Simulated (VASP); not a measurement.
# NbB2 (P-3m1) in VASP: relaxation of cell and atoms with PBEsol

Aim: the relaxation of cell and atoms of NbB2 with PBEsol.

All numbers are computed with VASP 6.6.1; they aren't measurements. Logs are shortened: lines on timing, memory, paths and dates and some standing lists are left out, and cuts for length are marked.

### Step 1. The cell of the first run

Symmetry: P-3m1, No. 164, trigonal system. The conventional cell has a = 2.880 Å, b = 2.880 Å, c = 4.608 Å, α = 90.00°, β = 90.00°, γ = 120.00°. Within 2.7 Å of Nb (site symmetry -3m) lie 6 B at 2.02 Å. B (site symmetry 3m) has 3 Nb at 2.02 Å within 2.7 Å.

### Step 2. Relaxation of cell and atoms, PBEsol

INCAR

```
PREC = Accurate ; ENCUT = 500
EDIFF = 1E-7 ; ISMEAR = 1
SIGMA = 0.1 ; LREAL = False
LASPH = True ; NELM = 120
ALGO = Normal ; ISIF = 3
LWAVE = False ; LCHARG = False
GGA = PS ; IBRION = 2
NSW = 60 ; EDIFFG = -0.03
GGA_COMPAT = False ; NELMIN = 4
```

KPOINTS

```
Automatic mesh
0
Gamma
  7 7 4
```

POSCAR

```
NbB2
1.0
    2.8800000000      0.0000000000      0.0000000000
   -1.4400000000      2.4941531629      0.0000000000
    0.0000000000      0.0000000000      4.6080000000
Nb B
1 2
Direct
    0.0000000000      0.0000000000      0.0000000000
    0.3333333333      0.6666666667      0.2500000000
    0.6666666667      0.3333333333      0.7500000000
```

Potentials or basis: VASP PAW PBE potentials, release 64 (Nb_sv, B).

Launch:

```sh
> cat potpaw_PBE.64/Nb_sv/POTCAR potpaw_PBE.64/B/POTCAR > POTCAR
> mpirun -np 1 vasp_std > vasp.out
```

OUTCAR:

```text
PREC = Accurate
   ENCUT = 500
   EDIFF = 1E-7
   ISMEAR = 1
   LREAL = False
   LASPH = True
   NELM = 120
   ISIF = 3
   GGA = PS
   IBRION = 2
   NSW = 60
   EDIFFG = -0.03
   NELMIN = 4

 ion  position               nearest neighbor table
   1  0.000  0.000  0.000-   2 2.02   3 2.02   3 2.02   2 2.02   3 2.02   2 2.02
   2  0.333  0.667  0.250-   1 2.02   1 2.02   1 2.02
   3  0.667  0.333  0.750-   1 2.02   1 2.02   1 2.02

  LATTYP: Found a hexagonal cell.
 ALAT       =     2.8800000000
 C/A-ratio  =     1.6000000000

  Lattice vectors:

 A1 = (   2.8800000000,   0.0000000000,   0.0000000000)
 A2 = (  -1.4400000000,   2.4941531629,   0.0000000000)
 A3 = (   0.0000000000,   0.0000000000,   4.6080000000)

Analysis of symmetry for initial positions (statically):
=====================================================================
 Subroutine PRICEL returns:
 Original cell was already a primitive cell.

 Routine SETGRP: Setting up the symmetry group for a
 hexagonal supercell.

 Subroutine GETGRP returns: Found 12 space group operations
 (whereof 12 operations were pure point group operations)
 out of a pool of 24 trial point group operations.

The static configuration has the point symmetry D_3d.

Analysis of symmetry for dynamics (positions and initial velocities):
=====================================================================
 Subroutine PRICEL returns:
 Original cell was already a primitive cell.

 Routine SETGRP: Setting up the symmetry group for a
 hexagonal supercell.

 Subroutine GETGRP returns: Found 12 space group operations
 (whereof 12 operations were pure point group operations)
 out of a pool of 24 trial point group operations.

The dynamic configuration has the point symmetry D_3d.

 Subroutine INISYM returns: Found 12 space group operations
 (whereof 12 operations are pure point group operations),
 and found     1 'primitive' translations

----------------------------------------------------------------------------------------

                                     Primitive cell

  volume of cell :      33.1000

  direct lattice vectors                    reciprocal lattice vectors
     2.880000000  0.000000000  0.000000000     0.347222222  0.200468843  0.000000000
    -1.440000000  2.494153163  0.000000000     0.000000000  0.400937687  0.000000000
     0.000000000  0.000000000  4.608000000     0.000000000  0.000000000  0.217013889

  length of vectors
     2.880000000  2.880000000  4.608000000     0.400937687  0.400937687  0.217013889

  position of ions in fractional coordinates (direct lattice)
     0.000000000  0.000000000  0.000000000
     0.333333333  0.666666667  0.250000000
     0.666666667  0.333333333  0.750000000

  ion indices of the primitive-cell ions
   primitive index   ion index
                 1           1
                 2           2
                 3           3

----------------------------------------------------------------------------------------

 KPOINTS: Automatic mesh

Automatic generation of k-mesh.
 Grid dimensions read from file:
 generate k-points for:    7    7    4

 Generating k-lattice:

  Cartesian coordinates                     Fractional coordinates (reciprocal lattice)
     0.049603175  0.028638406  0.000000000     0.142857143  0.000000000  0.000000000
     0.000000000  0.057276812  0.000000000     0.000000000  0.142857143  0.000000000
     0.000000000  0.000000000  0.054253472     0.000000000  0.000000000  0.250000000

  Length of vectors
     0.057276812  0.057276812  0.054253472

  Shift w.r.t. Gamma in fractional coordinates (k-lattice)
     0.000000000  0.000000000  0.000000000

 Subroutine IBZKPT returns following result:
 ===========================================

 Found     28 irreducible k-points:

 Following reciprocal coordinates:
            Coordinates               Weight
  0.000000  0.000000  0.000000      1.000000
  0.142857  0.000000  0.000000      6.000000
  0.285714  0.000000  0.000000      6.000000
  0.428571 -0.000000  0.000000      6.000000
  0.142857  0.142857  0.000000      6.000000
  0.285714  0.142857  0.000000     12.000000
[... 16 lines left out ...]
  0.285714  0.000000  0.500000      6.000000
  0.428571 -0.000000  0.500000      6.000000
 [... further k-points ...]
   k-points           NKPTS =     28   k-points in BZ     NKDIM =     28   number of bands    NBANDS=     13
   number of dos      NEDOS =    301   number of ions     NIONS =      3
   total plane-waves  NPLWV =  20736
   dimension x,y,z NGX =    24 NGY =   24 NGZ =   36
   dimension x,y,z NGXF=    48 NGYF=   48 NGZF=   72
   ions per type =               1   2
   NGX,Y,Z   is equivalent  to a cutoff of  13.85, 13.85, 12.99 a.u.
   NGXF,Y,Z  is equivalent  to a cutoff of  27.71, 27.71, 25.98 a.u.
 SYSTEM =  unknown system
   PREC   = accura    normal or accurate (medium, high low for compatibility)
   ISTART =      0    job   : 0-new  1-cont  2-samecut
   ICHARG =      2    charge: 1-file 2-atom 10-const
   ISPIN  =      1    spin polarized calculation?
   LNONCOLLINEAR =      F non collinear calculations
   LSORBIT =      F    spin-orbit coupling
   LASPH  =      T    aspherical Exc in radial PAW
   ENCUT  =  500.0 eV  36.75 Ry    6.06 a.u.   5.25  5.25  8.40*2*pi/ulx,y,z
   NELM   =    120;   NELMIN=  4; NELMDL= -5     # of ELM steps
   EDIFF  = 0.1E-06   stopping-criterion for ELM
   LREAL  =      F    real-space projection
   EDIFFG = -.3E-01   stopping-criterion for IOM
   NSW    =     60    number of steps for IOM
   IBRION =      2    ionic relax: 0-MD 1-quasi-New 2-CG
   NFREE  =      1    steps in history (QN), initial steepest desc. (CG)
   ISIF   =      3    stress and relaxation
   ISYM   =      2    0-nonsym 1-usesym 2-fastsym
   POTIM  = 0.5000    time-step for ionic-motion
   TEBEG  =    0.0;   TEEND  =   0.0 temperature during run
   PSTRESS=    0.0 pullay stress
   NELECT =      19.0000    total number of electrons
   NUPDOWN=      -1.0000    fix difference up-down
   EMIN   =  10.00;   EMAX   =-10.00  energy-range for DOS
   EFERMI =   0.00;   METHOD = LEGACY
   ISMEAR =     1;   SIGMA  =   0.10  broadening in eV -4-tet -1-fermi 0-gaus
   EFERMI_NEDOS =   21; number of points for ismear=-14 and -15
   IALGO  =     38    algorithm
   IMIX   =      4    mixing-type and parameters
     AMIX     =   0.40;   BMIX     =  1.00
     AMIX_MAG =   1.60;   BMIX_MAG =  1.00
  volume/ion in A,a.u.               =      11.03        74.46
  Fermi-wavevector in a.u.,A,eV,Ry     =   1.360557  2.571080 25.185945  1.851115
  Thomas-Fermi vector in A             =   2.487209
   LORBIT       =      0    0 simple, 1 ext, 2 COOP (PROOUT), +10 PAW based schemes
   GGA     = PS    functional components
   LHFCALC =     F    Hartree Fock is set to
   AEXX    =    0.0000 exact exchange contribution
   IVDW    =     0    specifies the selected vdW correction
   LEPSILON=     F    determine dielectric tensor
   LRPA    =     F    only Hartree local field effects (RPA)
 conjugate gradient relaxation of ions
 non-spin polarized calculation
 Methfessel and Paxton  Order N= 1 SIGMA  =   0.10
  energy-cutoff  :      500.00
  volume of cell :       33.10
 maximum number of plane-waves:       852
 NGX is ok and might be reduce to    24
   NGX = 11   NGY = 11   NGZ = 17

--------------------------------------- Ionic step        1  -------------------------------------------

 number of electron      18.9999999 magnetization

 Free energy of the ion-electron system (eV)
  ---------------------------------------------------
  ext. energy  EPLUGINS =         0.00000000
  ---------------------------------------------------
  free energy    TOTEN  =       -18.72600504 eV

  energy without entropy =      -18.72765486  energy(sigma->0) =      -18.72655498

------------------------ aborting loop because EDIFF is reached ----------------------------------------

  FORCE on cell =-STRESS in cart. coord.  units (eV):
  Direction    XX          YY          ZZ          XY          YZ          ZX
  --------------------------------------------------------------------------------------
  -------------------------------------------------------------------------------------
  Total       14.9545212     14.9545212      9.8436418      0.0000000      0.0000000      0.0000000
  in kB      723.8607318    723.8607318    476.4730110      0.0000000      0.0000000      0.0000000
  external PRESSURE =     641.3981582 kB  Pullay stress =       0.0000000 kB
[... 866 lines left out ...]
 k-point    24 :       0.4286   -0.0000    0.5000
  band No.  band energies     occupation
      1     -46.4609      2.00000
      2     -22.6986      2.00000
      3     -22.6383      2.00000
      4     -22.4242      2.00000
      5      -0.4396      2.00000
      6       2.4335      2.00000
      7       4.5286      2.00000
      8       4.6174      2.00000
      9       6.1192      2.00000
     10      10.8904     -0.00000
     11      11.1277     -0.00000
     12      11.6955      0.00000
     13      13.1403      0.00000

 [... further k-points ...]

[... ionic steps 4 to 53 ...]

--------------------------------------- Ionic step       54  -------------------------------------------

 number of electron      19.0000002 magnetization

------------------------ aborting loop because EDIFF is reached ----------------------------------------

  FORCE on cell =-STRESS in cart. coord.  units (eV):
  Direction    XX          YY          ZZ          XY          YZ          ZX
  --------------------------------------------------------------------------------------
  -------------------------------------------------------------------------------------
  Total       -0.1148797     -0.1148797      0.0697188      0.0000000      0.0000000      0.0000000
  in kB       -6.7411264     -6.7411264      4.0910896      0.0000000      0.0000000      0.0000000
  external PRESSURE =      -3.1303877 kB  Pullay stress =       0.0000000 kB
[... 59 lines left out ...]
  energy  without entropy=      -27.4037338924  energy(sigma->0) =      -27.40493662

--------------------------------------- Ionic step       56  -------------------------------------------

 number of electron      19.0000002 magnetization

 Free energy of the ion-electron system (eV)
  ---------------------------------------------------
  ext. energy  EPLUGINS =         0.00000000
  ---------------------------------------------------
  free energy    TOTEN  =       -27.40572586 eV

  energy without entropy =      -27.40381479  energy(sigma->0) =      -27.40508884

 E-fermi :  12.5643     XC(G=0): -13.2404

 val. band max:       12.5316422899   @ k =   0.1429   0.0000   0.2500
 cond. band min:      12.7894587479   @ k =   0.0000   0.2857   0.2500
 fundamental gap:      0.2578164580
 Fermi energy:        12.5642597081

 k-point     1 :       0.0000    0.0000    0.0000
  band No.  band energies     occupation
      1     -43.0156      2.00000
      2     -19.2333      2.00000
      3     -18.7616      2.00000
      4     -18.7616      2.00000
      5      -1.7288      2.00000
      6       8.2657      2.00000
      7       8.2868      2.00000
      8       8.2868      2.00000
      9       9.4451      2.00000
     10      13.9082     -0.00000
     11      13.9082     -0.00000
     12      15.8027      0.00000
[... 399 lines left out ...]
  FREE ENERGIE OF THE ION-ELECTRON SYSTEM (eV)
  ---------------------------------------------------
  free  energy   TOTEN  =       -27.4057258588 eV

  energy  without entropy=      -27.4038147927  energy(sigma->0) =      -27.40508884

 reached required accuracy - stopping structural energy minimisation
```

It took 19 min on 1 thread of Intel Xeon 8259CL, shared host; peak memory 0.18 GiB.

Results:

```yaml
Free_energy: -27.4057 eV
Relaxed_volume: 9.09 Å³/atom
Relaxed_cell: a = 3.086 Å, b = 3.086 Å, c = 3.308 Å, α = 90.00°, β = 90.00°, γ = 120.00°
Space_group_after_relaxing_to_0.1_Å: P6/mmm (No. 191)
Pressure_after_relaxing: 0.0 GPa
Largest_force_after_relaxing: 0.006 eV/Å
Band_gap_on_the_k_mesh: zero (an odd number of electrons rules out a gap without spin polarisation)
```

Forces on the atoms (eV/Å):
```
Nb   0.000  0.000  0.000
B    0.000  0.000 -0.006
B    0.000  0.000  0.006
```

Stress tensor (GPa, compression positive):
```
-0.11  0.00  0.00
 0.00 -0.11  0.00
 0.00  0.00  0.09
```

Final structure:
```yaml
crystal:
  lattice:
    - [3.08603, 0.00000, 0.00000]
    - [-1.54302, 2.67258, 0.00000]
    - [0.00000, 0.00000, 3.30820]
  atoms:
    - { symbol: Nb, position: [0.00000, 0.00000, 0.00000] }
    - { symbol: B, position: [0.33333, 0.66667, 0.50017] }
    - { symbol: B, position: [0.66667, 0.33333, 0.49983] }
```

Caveat: the volume moved by over 15 % at a fixed basis, so the end points are rough; the PAW data sets were made with another functional, which shifts forces and pressure a little.
